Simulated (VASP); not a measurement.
# NbTe2 (Fm-3m) in VASP: a series of runs

NbTe2 is run at these levels: PBE; tasks: single point.

Program: VASP 6.6.1. These are calculated values, not measurements. Logs are shortened: lines on timing, memory, paths and dates and some standing lists are left out, and cuts for length are marked.

## 1. The cell of the first run

It takes space group Fm-3m (No. 225, cubic). The conventional cell has a = 6.349 Å, b = 6.349 Å, c = 6.349 Å, α = 90.00°, β = 90.00°, γ = 90.00°. Nb (site symmetry m-3m) has 8 Te at 2.75 Å within 3.6 Å. Te (site symmetry -43m) has 4 Nb at 2.75 Å and 6 Te at 3.17 Å within 3.6 Å.

## 2. Single point, PBE

File INCAR:

```
ALGO     = Normal         # electronic algorithm
EDIFF    = 1E-6           # SCF threshold, eV
ENCUT    = 500            # plane-wave cutoff, eV
GGA      = PE             # functional
GGA_COMPAT= F            
ISIF     = 2              # what is computed and relaxed
ISMEAR   = -1             # smearing method
LASPH    = T              # aspherical terms in the spheres
LCHARG   = T              # write CHGCAR
LELF     = T              # ELF
LREAL    = F              # projectors in reciprocal space
LVHAR    = T            
LWAVE    = F              # write WAVECAR
NBANDS   = 20             # bands
NELM     = 120            # most SCF steps
PREC     = Accurate       # precision mode
SIGMA    = 0.1            # smearing width, eV
```

File KPOINTS:

```
k-points
0
Gamma
  7 7 7
```

File POSCAR:

```
NbTe2
1.0
    0.0000000000      3.1746913158      3.1746913158
    3.1746913158      0.0000000000      3.1746913158
    3.1746913158      3.1746913158      0.0000000000
Nb Te
1 2
Direct
    0.0000000000      0.0000000000      0.0000000000
    0.2500000000      0.2500000000      0.2500000000
    0.7500000000      0.7500000000      0.7500000000
```

Potentials or basis: VASP PAW PBE potentials, release 64 (Nb_sv, Te).

Launch:

```console
$ cat potpaw_PBE.64/Nb_sv/POTCAR potpaw_PBE.64/Te/POTCAR > POTCAR
$ mpirun -np 1 vasp_std > vasp.out
```

OUTCAR:

```text
EDIFF = 1E-6
   ENCUT = 500
   GGA = PE
   ISIF = 2
   ISMEAR = -1
   LASPH = T
   LREAL = F
   NELM = 120
   PREC = Accurate

 ion  position               nearest neighbor table
   1  0.000  0.000  0.000-   3 2.75   3 2.75   3 2.75   2 2.75   3 2.75   2 2.75   2 2.75   2 2.75

   2  0.250  0.250  0.250-   1 2.75   1 2.75   1 2.75   1 2.75   3 3.17   3 3.17   3 3.17   3 3.17
                             3 3.17   3 3.17
   3  0.750  0.750  0.750-   1 2.75   1 2.75   1 2.75   1 2.75   2 3.17   2 3.17   2 3.17   2 3.17
                             2 3.17   2 3.17

  LATTYP: Found a face centered cubic cell.
 ALAT       =     6.3493826316

  Lattice vectors:

 A1 = (   0.0000000000,   3.1746913158,   3.1746913158)
 A2 = (   3.1746913158,   0.0000000000,   3.1746913158)
 A3 = (   3.1746913158,   3.1746913158,   0.0000000000)

Analysis of symmetry for initial positions (statically):
=====================================================================
 Subroutine PRICEL returns:
 Original cell was already a primitive cell.

 Routine SETGRP: Setting up the symmetry group for a
 face centered cubic supercell.

 Subroutine GETGRP returns: Found 48 space group operations
 (whereof 48 operations were pure point group operations)
 out of a pool of 48 trial point group operations.

The static configuration has the point symmetry O_h .

Analysis of symmetry for dynamics (positions and initial velocities):
=====================================================================
 Subroutine PRICEL returns:
 Original cell was already a primitive cell.

 Routine SETGRP: Setting up the symmetry group for a
 face centered cubic supercell.

 Subroutine GETGRP returns: Found 48 space group operations
 (whereof 48 operations were pure point group operations)
 out of a pool of 48 trial point group operations.

The dynamic configuration has the point symmetry O_h .

 Subroutine INISYM returns: Found 48 space group operations
 (whereof 48 operations are pure point group operations),
 and found     1 'primitive' translations

----------------------------------------------------------------------------------------

                                     Primitive cell

  volume of cell :      63.9933

[... 79 lines left out ...]
   ISPIN  =      1    spin polarized calculation?
   LNONCOLLINEAR =      F non collinear calculations
   LSORBIT =      F    spin-orbit coupling
   LASPH  =      T    aspherical Exc in radial PAW
   ENCUT  =  500.0 eV  36.75 Ry    6.06 a.u.   8.19  8.19  8.19*2*pi/ulx,y,z
   NELM   =    120;   NELMIN=  2; NELMDL= -5     # of ELM steps
   EDIFF  = 0.1E-05   stopping-criterion for ELM
   LREAL  =      F    real-space projection
   EDIFFG = 0.1E-04   stopping-criterion for IOM
   NSW    =      0    number of steps for IOM
   IBRION =     -1    ionic relax: 0-MD 1-quasi-New 2-CG
   NFREE  =      0    steps in history (QN), initial steepest desc. (CG)
   ISIF   =      2    stress and relaxation
   ISYM   =      2    0-nonsym 1-usesym 2-fastsym
   POTIM  = 0.5000    time-step for ionic-motion
   TEBEG  =    0.0;   TEEND  =   0.0 temperature during run
   PSTRESS=    0.0 pullay stress
   NELECT =      25.0000    total number of electrons
   NUPDOWN=      -1.0000    fix difference up-down
   EMIN   =  10.00;   EMAX   =-10.00  energy-range for DOS
   EFERMI =   0.00;   METHOD = LEGACY
   ISMEAR =    -1;   SIGMA  =   0.10  broadening in eV -4-tet -1-fermi 0-gaus
   EFERMI_NEDOS =   21; number of points for ismear=-14 and -15
   IALGO  =     38    algorithm
   IMIX   =      4    mixing-type and parameters
     AMIX     =   0.40;   BMIX     =  1.00
     AMIX_MAG =   1.60;   BMIX_MAG =  1.00
  volume/ion in A,a.u.               =      21.33       143.95
  Fermi-wavevector in a.u.,A,eV,Ry     =   1.196768  2.261564 19.486997  1.432254
  Thomas-Fermi vector in A             =   2.332700
   LORBIT       =      0    0 simple, 1 ext, 2 COOP (PROOUT), +10 PAW based schemes
   GGA     = PE    functional components
   LHFCALC =     F    Hartree Fock is set to
   AEXX    =    0.0000 exact exchange contribution
   IVDW    =     0    specifies the selected vdW correction
   LEPSILON=     F    determine dielectric tensor
   LRPA    =     F    only Hartree local field effects (RPA)
 non-spin polarized calculation
  energy-cutoff  :      500.00
  volume of cell :       63.99
 maximum number of plane-waves:      1641
 NGX is ok and might be reduce to    36
   NGX = 17   NGY = 17   NGZ = 17

 number of electron      25.0000000 magnetization

 Free energy of the ion-electron system (eV)
  ---------------------------------------------------
  ext. energy  EPLUGINS =         0.00000000
  ---------------------------------------------------
  free energy    TOTEN  =       -15.21796535 eV

  energy without entropy =      -15.06576200  energy(sigma->0) =      -15.14186368

 E-fermi :  11.2493     XC(G=0): -11.2184

 val. band max:       11.2455254182   @ k =  -0.1429   0.1429   0.0000
 cond. band min:      11.2537591657   @ k =  -0.4286   0.2857   0.1429
 fundamental gap:      0.0082337475
 Fermi energy:        11.2493387576

 k-point     1 :       0.0000    0.0000    0.0000
  band No.  band energies     occupation
      1     -43.3350      2.00000
      2     -19.5499      2.00000
      3     -19.5499      2.00000
      4     -19.5499      2.00000
      5      -3.4998      2.00000
      6       2.3364      2.00000
[... 449 lines left out ...]
     19      17.2673      0.00000
     20      19.6231      0.00000

------------------------ aborting loop because EDIFF is reached ----------------------------------------

  FORCE on cell =-STRESS in cart. coord.  units (eV):
  Direction    XX          YY          ZZ          XY          YZ          ZX
  --------------------------------------------------------------------------------------
  -------------------------------------------------------------------------------------
  Total       11.8806079     11.8806079     11.8806079     -0.0000000     -0.0000000     -0.0000000
  in kB      297.4505226    297.4505226    297.4505226     -0.0000000     -0.0000000     -0.0000000
  external PRESSURE =     297.4505226 kB  Pullay stress =       0.0000000 kB

 VOLUME and BASIS-vectors are now :
 -----------------------------------------------------------------------------
  energy-cutoff  :      500.00
  volume of cell :       63.99
      direct lattice vectors                 reciprocal lattice vectors
     0.000000000  3.174691316  3.174691316    -0.157495627  0.157495627  0.157495627
     3.174691316  0.000000000  3.174691316     0.157495627 -0.157495627  0.157495627
     3.174691316  3.174691316  0.000000000     0.157495627  0.157495627 -0.157495627

 POSITION                                       TOTAL-FORCE (eV/Angst)
 -----------------------------------------------------------------------------------
      0.00000      0.00000      0.00000         0.000000      0.000000     -0.000000
      1.58735      1.58735      1.58735         0.000000      0.000000      0.000000
      4.76204      4.76204      4.76204        -0.000000     -0.000000     -0.000000
 -----------------------------------------------------------------------------------
    total drift:                               -0.000000      0.000000      0.000000

  FREE ENERGIE OF THE ION-ELECTRON SYSTEM (eV)
  ---------------------------------------------------
  free  energy   TOTEN  =       -15.2179653547 eV

  energy  without entropy=      -15.0657619969  energy(sigma->0) =      -15.14186368
```

OSZICAR:

```text
N       E                     dE             d eps       ncg     rms          rms(c)
DAV:   1     0.186080171249E+03    0.18608E+03   -0.11274E+04   800   0.109E+03
DAV:   2    -0.510738755184E+01   -0.19119E+03   -0.18681E+03  1096   0.340E+02
DAV:   3    -0.150137291419E+02   -0.99063E+01   -0.97031E+01  1272   0.639E+01
DAV:   4    -0.154338920758E+02   -0.42016E+00   -0.41589E+00  1148   0.125E+01
DAV:   5    -0.154525041557E+02   -0.18612E-01   -0.18589E-01  1212   0.247E+00    0.140E+01
DAV:   6    -0.152943087116E+02    0.15820E+00   -0.11582E+00  1144   0.705E+00    0.771E+00
DAV:   7    -0.152506167874E+02    0.43692E-01   -0.61053E-01  1092   0.387E+00    0.449E+00
DAV:   8    -0.152166034552E+02    0.34013E-01   -0.12850E-01  1124   0.293E+00    0.674E-01
DAV:   9    -0.152180322125E+02   -0.14288E-02   -0.10707E-02  1164   0.568E-01    0.305E-01
DAV:  10    -0.152179702160E+02    0.61997E-04   -0.92637E-04  1000   0.265E-01    0.109E-01
DAV:  11    -0.152179586305E+02    0.11585E-04   -0.77068E-05  1196   0.544E-02    0.383E-02
DAV:  12    -0.152179641112E+02   -0.54806E-05   -0.19027E-05   940   0.315E-02    0.512E-03
DAV:  13    -0.152179654349E+02   -0.13237E-05   -0.12944E-06   848   0.720E-03    0.324E-03
DAV:  14    -0.152179653547E+02    0.80178E-07   -0.24808E-07   600   0.411E-03
   1 F= -.15217965E+02 E0= -.15141864E+02  d E =-.152203E+00
```

It took 48 s on 1 thread of Intel Xeon Platinum 8259CL at 2.50GHz (Skylake/Cascade Lake), shared host; peak memory 0.2 GiB.

Results:

```yaml
Free_energy: -15.2180 eV
Pressure: 29.7 GPa
Band_gap_on_the_k_mesh: zero (an odd number of electrons rules out a gap without spin polarisation)
```

Caveat: the cell stands under pressure; spin-orbit coupling is left out, which moves the levels of the heavy elements; an odd number of electrons without spin polarisation forces a metal; a magnetic or distorted state may lie lower.

## 3. Single point, PBE

This run uses another cell than the first one, of 22.62 Å³/atom.

File INCAR:

```
SYSTEM = NbTe2
PREC = Accurate
ENCUT = 500
EDIFF = 1E-6
ISMEAR = -1
SIGMA = 0.1
LREAL = .False.
LASPH = .True.
NELM = 120
ALGO = Normal
ISIF = 2
LWAVE = .False.
LCHARG = .False.
GGA = PE
NBANDS = 20
GGA_COMPAT = .False.
```

File KPOINTS:

```
Automatic mesh
0
Gamma
  7 7 7
  0 0 0
```

File POSCAR:

```
NbTe2
1.0
    0.0000000000      3.2375933484      3.2375933484
    3.2375933484      0.0000000000      3.2375933484
    3.2375933484      3.2375933484      0.0000000000
Nb Te
1 2
Direct
    0.0000000000      0.0000000000      0.0000000000
    0.2500000000      0.2500000000      0.2500000000
    0.7500000000      0.7500000000      0.7500000000
```

Potentials or basis: VASP PAW PBE potentials, release 64 (Nb_sv, Te).

Launch:

```console
$ cat potpaw_PBE.64/Nb_sv/POTCAR potpaw_PBE.64/Te/POTCAR > POTCAR
$ mpirun -np 1 vasp_std > vasp.out
```

OUTCAR:

```text
SYSTEM = NbTe2
   PREC = Accurate
   ENCUT = 500
   EDIFF = 1E-6
   ISMEAR = -1
   LREAL = .False.
   LASPH = .True.
   NELM = 120
   ISIF = 2
   GGA = PE

 ion  position               nearest neighbor table
   1  0.000  0.000  0.000-   3 2.80   3 2.80   3 2.80   2 2.80   3 2.80   2 2.80   2 2.80   2 2.80

   2  0.250  0.250  0.250-   1 2.80   1 2.80   1 2.80   1 2.80   3 3.24   3 3.24   3 3.24   3 3.24
                             3 3.24   3 3.24
   3  0.750  0.750  0.750-   1 2.80   1 2.80   1 2.80   1 2.80   2 3.24   2 3.24   2 3.24   2 3.24
                             2 3.24   2 3.24

  LATTYP: Found a face centered cubic cell.
 ALAT       =     6.4751866968

  Lattice vectors:

 A1 = (   0.0000000000,   3.2375933484,   3.2375933484)
 A2 = (   3.2375933484,   0.0000000000,   3.2375933484)
 A3 = (   3.2375933484,   3.2375933484,   0.0000000000)

Analysis of symmetry for initial positions (statically):
=====================================================================
 Subroutine PRICEL returns:
 Original cell was already a primitive cell.

[... 162 lines left out ...]
  free energy    TOTEN  =       -15.81352147 eV

  energy without entropy =      -15.65793466  energy(sigma->0) =      -15.73572806

 E-fermi :  10.3849     XC(G=0): -10.9318

 val. band max:       10.3476064730   @ k =   0.4286   0.2857   0.0000
 cond. band min:      10.3895446453   @ k =  -0.4286   0.2857   0.0000
 fundamental gap:      0.0419381723
 Fermi energy:        10.3848512313

 k-point     1 :       0.0000    0.0000    0.0000
  band No.  band energies     occupation
      1     -44.4011      2.00000
      2     -20.5688      2.00000
      3     -20.5688      2.00000
      4     -20.5688      2.00000
      5      -3.9318      2.00000
      6       1.3456      2.00000
[... 449 lines left out ...]
     19      16.1898      0.00000
     20      18.5352      0.00000

------------------------ aborting loop because EDIFF is reached ----------------------------------------

  FORCE on cell =-STRESS in cart. coord.  units (eV):
  Direction    XX          YY          ZZ          XY          YZ          ZX
  --------------------------------------------------------------------------------------
  -------------------------------------------------------------------------------------
  Total        8.3799288      8.3799288      8.3799288     -0.0000000      0.0000000     -0.0000000
  in kB      197.8126311    197.8126311    197.8126311     -0.0000000      0.0000000     -0.0000000
  external PRESSURE =     197.8126311 kB  Pullay stress =       0.0000000 kB

 VOLUME and BASIS-vectors are now :
 -----------------------------------------------------------------------------
  energy-cutoff  :      500.00
  volume of cell :       67.87
      direct lattice vectors                 reciprocal lattice vectors
     0.000000000  3.237593348  3.237593348    -0.154435702  0.154435702  0.154435702
     3.237593348  0.000000000  3.237593348     0.154435702 -0.154435702  0.154435702
     3.237593348  3.237593348  0.000000000     0.154435702  0.154435702 -0.154435702

 POSITION                                       TOTAL-FORCE (eV/Angst)
 -----------------------------------------------------------------------------------
      0.00000      0.00000      0.00000         0.000000     -0.000000     -0.000000
      1.61880      1.61880      1.61880         0.000000      0.000000      0.000000
      4.85639      4.85639      4.85639        -0.000000     -0.000000     -0.000000
 -----------------------------------------------------------------------------------
    total drift:                               -0.000000      0.000000      0.000000

  FREE ENERGIE OF THE ION-ELECTRON SYSTEM (eV)
  ---------------------------------------------------
  free  energy   TOTEN  =       -15.8135214664 eV

  energy  without entropy=      -15.6579346620  energy(sigma->0) =      -15.73572806
```

stdout:

```text
POSCAR found type information on POSCAR NbTe
 POSCAR found :  2 types and       3 ions
 scaLAPACK will be used
 LDA part: xc-table for (Slater+PW92), standard interpolation
 POSCAR, INCAR and KPOINTS ok, starting setup
 FFT: planning ... GRIDC
 FFT: planning ... GRID_SOFT
 FFT: planning ... GRID
 WAVECAR not read
 entering main loop
```

Wall time 45 s (1 thread of Intel Xeon Platinum 8259CL at 2.50GHz (Skylake/Cascade Lake), shared host); peak memory 0.21 GiB.

Results:

```yaml
Free_energy: -15.8135 eV
Pressure: 19.8 GPa
Band_gap_on_the_k_mesh: zero (an odd number of electrons rules out a gap without spin polarisation)
```

Levels at points of the mesh, in eV from the Fermi level:
```
           k point  band 10  band 11  band 12  band 13  band 14  band 15
(0.00, 0.00, 0.00)    -0.66    -0.66     0.18     0.18     0.18     3.44
```

Caveat: the cell stands under pressure; spin-orbit coupling is left out, which moves the levels of the heavy elements; an odd number of electrons without spin polarisation forces a metal; a magnetic or distorted state may lie lower.

The gap in the log of VASP goes by the Fermi energy; the results here count the filled bands.